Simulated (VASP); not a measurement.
```
Ta
1.0
    6.61756     0.00000     0.00000
    3.30878     4.67932     0.00000
    0.00000     0.00000    21.05624
Ta
16
Cartesian
  0.00000   2.33966   7.01864
  3.30878   2.33966   7.01864
  1.65439   4.67932   7.01864
  4.96317   4.67932   7.01864
  0.00000   0.00000   9.35830
  3.30878   0.00000   9.35830
  1.65439   2.33966   9.35830
  4.96317   2.33966   9.35830
  0.00000   2.33966  11.69794
  3.30878   2.33966  11.69794
  1.65439   4.67932  11.69794
  4.96317   4.67932  11.69794
  0.00000   0.00000  14.03761
  3.30878   0.00000  14.03761
  1.65439   2.33966  14.03761
  4.96317   2.33966  14.03761
```

These are PBE GGA, VASP's PBE PAW potentials (set 64) (plane waves; VASP) values and carry that method's errors. Numerical set-up: PREC = Normal, EDIFF = 1E-5, 400 eV cut-off, 5×6×1 Γ-centred mesh, first-order Methfessel-Paxton smearing of 0.10 eV, potentials Ta.

Question: The ions are relaxed. What does this cell relax into?

Answer: 
```
Ta
1.0
    6.61756     0.00000     0.00000
    3.30878     4.67932     0.00000
    0.00000     0.00000    21.05624
Ta
16
Direct
  0.75000   0.50000   0.33897
  0.25000   0.50000   0.33897
  0.75000   0.00000   0.33897
  0.25000   0.00000   0.33897
  0.00000   0.00000   0.44435
  0.50000   0.00000   0.44435
  0.00000   0.50000   0.44435
  0.50000   0.50000   0.44435
  0.75000   0.50000   0.55565
  0.25000   0.50000   0.55565
  0.75000   0.00000   0.55565
  0.25000   0.00000   0.55565
  0.00000   0.00000   0.66103
  0.50000   0.00000   0.66103
  0.00000   0.50000   0.66103
  0.50000   0.50000   0.66103
```

Question: How much energy does the relaxation gain?

Answer: The energy (σ→0) changes by -20.6 meV/atom, in 7 ionic steps.

The cell is a thin slab with vacuum, built from Ta (bcc): (110) face.
